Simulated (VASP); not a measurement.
Method: HSE06 screened hybrid, VASP's PBE PAW potentials (set 64) (plane waves; VASP).

VASP ran on this input.

KPOINTS:
```
Automatic mesh
0
Gamma
1 1 1
0 0 0
```

INCAR:
```
ISMEAR = 0   ! Gaussian
HFSCREEN = 0.2   ! 1/Angstrom
LWAVE = .FALSE.
SIGMA = 0.05   ! width (eV)
NELM = 50   ! most electronic steps
ENCUT = 400
EDIFF = 1E-5   ! SCF stop (eV)
LHFCALC = .TRUE.
PREC = Normal
AEXX = 0.25
NELMIN = 4
NELECT = 288.0
ALGO = Normal   ! blocked Davidson
ISYM = 0
LASPH = .TRUE.   ! aspherical one-centre terms
LCHARG = .FALSE.
LREAL = Auto   ! projection in real space or not
SYSTEM = AlC36Si35
GGA = PE   ! PBE
ISIF = 0
PRECFOCK = Fast
```

**POSCAR**
```
AlC36Si35
1
    4.6409808259    -8.0384148409     0.0000000000
    4.6409808259     8.0384148409     0.0000000000
    0.0000000000     0.0000000000    10.1276834094
Si C Al
35 36 1
Direct
  0.9992695363   0.9997303664   0.0002282980
  0.0009503276   0.9994908841   0.5013728879
  0.2209641334   0.1093845064   0.7496035023
  0.1127211217   0.2230260968   0.2497057940
  0.9993988789   0.3328531781   0.0001500354
  0.0010825909   0.3349283815   0.5013564725
  0.2211651283   0.4450716319   0.7494752149
  0.1111412264   0.5553778582   0.2511155073
  0.9999479105   0.6666476370   0.0000701190
  0.9998091081   0.6666322463   0.5007572377
  0.2222685463   0.7779194455   0.7497669736
  0.1111402453   0.8892345921   0.2511191882
  0.3336516770   0.9999959945   0.0001266185
  0.3315263103   0.9998422307   0.5013449204
  0.5551556253   0.1111956102   0.7506900157
  0.4434361655   0.2232858125   0.2496463021
  0.3330593722   0.3332209794   0.9992817604
  0.5565903653   0.4449768565   0.7495556211
  0.4432257600   0.5536664364   0.2497299949
  0.3335765662   0.6670992138   0.0000994916
  0.3315078341   0.6653938879   0.5013212192
  0.5550655297   0.7774892615   0.7506408865
  0.4440797117   0.8889220495   0.2513534967
  0.6665111562   0.0000313014   0.0005343595
  0.6664491599   0.0000546334   0.5008752401
  0.8887489974   0.1109750182   0.7506826887
  0.7777964593   0.2225907770   0.2514031678
  0.6666021369   0.3330196479   0.0001956012
  0.6667034558   0.3349948955   0.5013586275
  0.8884493656   0.4439360344   0.7498593063
  0.7772635970   0.5554732593   0.2510908716
  0.6663900975   0.6669796449   0.0001815252
  0.6665409092   0.6651630574   0.5013383643
  0.8881706774   0.7776025532   0.7498721867
  0.7775951959   0.8887760903   0.2514473194
  0.9987571853   0.9991035439   0.8134786927
  0.9998162472   0.0001323291   0.3127670144
  0.2163505012   0.1001051520   0.5650270557
  0.1098807300   0.2215306352   0.0600510559
  0.9990056235   0.3329188802   0.8133927511
  0.0000092590   0.3331901262   0.3127353590
  0.2165758419   0.4499021237   0.5649342488
  0.1110175456   0.5554855843   0.0615327629
  0.9996715286   0.6664958234   0.8123169697
  0.9998420373   0.6666799448   0.3127206521
  0.2226658355   0.7781809048   0.5608142113
  0.1110532401   0.8888934601   0.0615407657
  0.3332267597   0.9994087964   0.8133945850
  0.3333585738   0.0004540613   0.3126972036
  0.5552559604   0.1113186676   0.5616144525
  0.4448089849   0.2218232711   0.0599737281
  0.3329071534   0.3331098435   0.8116799741
  0.3330659557   0.3332898998   0.3036655451
  0.5659465040   0.4497014150   0.5649736354
  0.4446066780   0.5563683508   0.0600534554
  0.3332010018   0.6673062680   0.8133580614
  0.3333460525   0.6666610643   0.3127146475
  0.5551947927   0.7775541481   0.5615815127
  0.4445763266   0.8890485153   0.0621389807
  0.6663279686   0.9999041245   0.8129037704
  0.6664631252   0.0001177047   0.3132238921
  0.8888504490   0.1111106011   0.5616447834
  0.7775039222   0.2220257319   0.0621916796
  0.6669229779   0.3330855699   0.8134400485
  0.6662781260   0.3333157059   0.3127095756
  0.8883349039   0.4437887581   0.5608906587
  0.7776690017   0.5556371936   0.0615129363
  0.6666811032   0.6671432542   0.8134325668
  0.6660486177   0.6664803541   0.3127428509
  0.8881612703   0.7778258034   0.5608868960
  0.7773444699   0.8888897130   0.0622375433
  0.3329048666   0.3331496066   0.5015386616
```

POTCAR, in this order: Si C Al (PBE.64 set). Program: vasp_gam. Read from the step before: WAVECAR.

Output of the run:

### OUTCAR
```
 ion  position               nearest neighbor table
   1  0.999  1.000  0.000-  39 1.88  71 1.89  36 1.89  47 1.89  32 3.09  24 3.09   5 3.09  26 3.09
                             9 3.09  17 3.10   4 3.10  34 3.10   3 3.10  13 3.10  35 3.11  12 3.11
   2  0.001  0.999  0.501-  38 1.85  70 1.88  62 1.90  37 1.91  14 3.07   3 3.07  10 3.08  34 3.08
                            72 3.09  12 3.09  26 3.10  35 3.10  33 3.10  25 3.11   6 3.11   4 3.12
   3  0.221  0.109  0.750-  38 1.87  48 1.90  36 1.90  52 1.91   2 3.07  14 3.07  11 3.08  34 3.08
                            72 3.09  26 3.09  15 3.09   1 3.10  13 3.10  17 3.10   7 3.11  18 3.12
   4  0.113  0.223  0.250-  53 1.85  41 1.90  37 1.90  39 1.92  19 3.07  16 3.07  12 3.09   8 3.09
                            17 3.09   5 3.10   1 3.10  72 3.10  35 3.11  27 3.11   6 3.12   2 3.12
   5  0.999  0.333  0.000-  39 1.88  63 1.89  40 1.89  43 1.89  24 3.09  28 3.09   1 3.09  26 3.09
                            17 3.10   9 3.10   4 3.10  30 3.10   7 3.10  20 3.10  27 3.11   8 3.11
   6  0.001  0.335  0.501-  42 1.85  66 1.88  62 1.90  41 1.91  21 3.07   7 3.07  30 3.08  10 3.08
                            72 3.09   8 3.09  26 3.10  27 3.10  29 3.10  25 3.11   2 3.11   4 3.12
   7  0.221  0.445  0.749-  42 1.87  40 1.90  56 1.90  52 1.91   6 3.07  21 3.07  30 3.08  11 3.08
                            72 3.09  22 3.09  26 3.09   5 3.10  20 3.10  17 3.10  18 3.11   3 3.11
   8  0.111  0.555  0.251-  41 1.89  57 1.89  45 1.90  43 1.92  19 3.09  27 3.09  21 3.09   4 3.09
                             6 3.09  23 3.09  10 3.10  12 3.10  31 3.10   5 3.11  20 3.11   9 3.11
   9  1.000  0.667  0.000-  43 1.89  47 1.89  67 1.89  44 1.90  20 3.09   1 3.09  28 3.10   5 3.10
                            13 3.10  32 3.10  11 3.10  34 3.10  30 3.10   8 3.11  12 3.11  31 3.11
  10  1.000  0.667  0.501-  46 1.89  70 1.89  66 1.89  45 1.90   2 3.08  21 3.08   6 3.08  29 3.09
                            14 3.09  33 3.09  11 3.09  34 3.09  30 3.09   8 3.10  31 3.10  12 3.10
  11  0.222  0.778  0.750-  48 1.89  56 1.89  44 1.90  46 1.91   3 3.08  21 3.08  14 3.08   7 3.08
                            22 3.09  10 3.09  15 3.09  30 3.10  34 3.10  13 3.10  20 3.10   9 3.10
  12  0.111  0.889  0.251-  49 1.89  37 1.89  45 1.89  47 1.92   4 3.09  23 3.09  14 3.09   2 3.09
                            16 3.09  35 3.09  10 3.10  31 3.10   8 3.10   1 3.11  13 3.11   9 3.11
  13  0.334  1.000  0.000-  51 1.88  59 1.89  48 1.89  47 1.89  24 3.09  20 3.09  15 3.09  28 3.09
                            17 3.10   9 3.10  16 3.10  11 3.10   3 3.10   1 3.10  23 3.11  12 3.11
  14  0.332  1.000  0.501-  38 1.85  46 1.88  50 1.90  49 1.91   2 3.07   3 3.07  11 3.08  10 3.09
                            72 3.09  12 3.09  15 3.10  21 3.10  23 3.10  25 3.11  29 3.11  16 3.12
  15  0.555  0.111  0.751-  64 1.89  48 1.89  60 1.90  50 1.91  13 3.09  30 3.09  18 3.09  11 3.09
                            28 3.09   3 3.09  22 3.10  26 3.10  25 3.10  24 3.10  14 3.10  29 3.10
  16  0.443  0.223  0.250-  53 1.85  49 1.90  65 1.90  51 1.92  19 3.07   4 3.07  31 3.09  12 3.09
                            17 3.09  28 3.10  13 3.10  72 3.11  23 3.11  27 3.11  29 3.12  14 3.12
  17  0.333  0.333  0.999-  51 1.90  55 1.90  39 1.90  52 1.90  16 3.09   4 3.09  19 3.09   5 3.10
                            13 3.10  32 3.10  20 3.10   1 3.10  28 3.10  18 3.10   3 3.10   7 3.10
  18  0.557  0.445  0.750-  54 1.87  68 1.90  64 1.90  52 1.90  29 3.07  33 3.07  34 3.08  30 3.09
                            72 3.09  15 3.09  22 3.09  17 3.10  28 3.10  32 3.10   7 3.11   3 3.12
  19  0.443  0.554  0.250-  53 1.85  69 1.90  57 1.90  55 1.92  16 3.07   4 3.07   8 3.09  31 3.09
                            17 3.09  32 3.10  20 3.10  72 3.11  35 3.11  23 3.11  33 3.12  21 3.12
  20  0.334  0.667  0.000-  55 1.88  56 1.89  59 1.89  43 1.89  13 3.09  32 3.09  24 3.09  22 3.09
...
```

File OSZICAR:
```
       N       E                     dE             d eps       ncg     rms          rms(c)
DAV:   1    -0.609227124309E+03   -0.60923E+03   -0.11405E+01   362   0.788E+00    0.169E+01
DAV:   2    -0.609305862230E+03   -0.78738E-01   -0.31888E-01   407   0.122E+00    0.130E+01
DAV:   3    -0.609287950455E+03    0.17912E-01   -0.13947E-02   436   0.265E-01    0.798E+00
DAV:   4    -0.609281461926E+03    0.64885E-02   -0.41661E-03   399   0.132E-01    0.465E+00
DAV:   5    -0.609279441354E+03    0.20206E-02   -0.10522E-03   407   0.668E-02    0.268E+00
DAV:   6    -0.609278768908E+03    0.67245E-03   -0.24726E-04   399   0.355E-02    0.154E+00
DAV:   7    -0.609278549780E+03    0.21913E-03   -0.83061E-05   383   0.219E-02    0.879E-01
DAV:   8    -0.609278481703E+03    0.68077E-04   -0.22276E-05   228   0.124E-02    0.510E-01
DAV:   9    -0.609278461924E+03    0.19780E-04   -0.10694E-05   223   0.926E-03    0.290E-01
DAV:  10    -0.609278457110E+03    0.48140E-05   -0.30994E-06   231   0.497E-03
   1 F= -.60927846E+03 E0= -.60927846E+03  d E =-.417890E-12
```

OUTCAR:
```
------------------------ aborting loop because EDIFF is reached ----------------------------------------
  volume of cell :      755.65
      direct lattice vectors                 reciprocal lattice vectors
     4.640980826 -8.038414841  0.000000000     0.107735847 -0.062201318  0.000000000
     4.640980826  8.038414841  0.000000000     0.107735847  0.062201318  0.000000000
     0.000000000  0.000000000 10.127683409     0.000000000  0.000000000  0.098739263
  FREE ENERGIE OF THE ION-ELECTRON SYSTEM (eV)
  ---------------------------------------------------
  free  energy   TOTEN  =      -609.2784571096 eV

  energy  without entropy=     -609.2784571096  energy(sigma->0) =     -609.27845711

  exchange ACFDT corr.  =         0.00000000  see jH, gK, PRB 81, 115126
```
(Selected blocks of OUTCAR.)

**OUTCAR**
```
 val. band max:        7.4907496654   @ k =   0.0000   0.0000   0.0000

 cond. band min:      11.3653455173   @ k =   0.0000   0.0000   0.0000


 Fermi energy:         7.7404628187

 k-point     1 :       0.0000    0.0000    0.0000
  band No.  band energies     occupation
      1      -9.5430      2.00000
      2      -8.2973      2.00000
      3      -8.2148      2.00000
      4      -7.6176      2.00000
      5      -7.5961      2.00000
      6      -7.5956      2.00000
      7      -7.5494      2.00000
      8      -7.5490      2.00000
      9      -7.3523      2.00000
     10      -6.4642      2.00000
     11      -6.4364      2.00000
     12      -6.4359      2.00000
     13      -6.4052      2.00000
     14      -6.4048      2.00000
     15      -6.4034      2.00000
     16      -6.3840      2.00000
     17      -6.3835      2.00000
     18      -6.3044      2.00000
     19      -6.3041      2.00000
     20      -6.3040      2.00000
     21      -5.9115      2.00000
     22      -5.6562      2.00000
     23      -4.7966      2.00000
     24      -4.7047      2.00000
     25      -4.6246      2.00000
     26      -4.6245      2.00000
     27      -4.4876      2.00000
     28      -4.4473      2.00000
     29      -4.4467      2.00000
     30      -4.3828      2.00000
     31      -4.3648      2.00000
     32      -4.3439      2.00000
     33      -4.3435      2.00000
     34      -4.2192      2.00000
     35      -4.2190      2.00000
     36      -4.0964      2.00000
     37      -1.9113      2.00000
     38      -1.0017      2.00000
     39      -0.8630      2.00000
     40      -0.6710      2.00000
     41      -0.6474      2.00000
     42      -0.6465      2.00000
     43      -0.6362      2.00000
     44      -0.6357      2.00000
     45      -0.5528      2.00000
     46      -0.5514      2.00000
     47      -0.5046      2.00000
     48      -0.5037      2.00000
     49      -0.2462      2.00000
     50       0.1502      2.00000
     51       0.1506      2.00000
...
```

The cell is charged, with a uniform compensating background. The supercell is sampled at Γ alone, which is coarse: total energies, pressure and levels can be off, energies of defects by several tenths of an eV.

The cell is a supercell with a defect, built from SiC (4h): Al_Si, charge -1. The cell's shape comes from a PBE relaxation. The run is not spin-polarised, so no state with unpaired spins was tried.
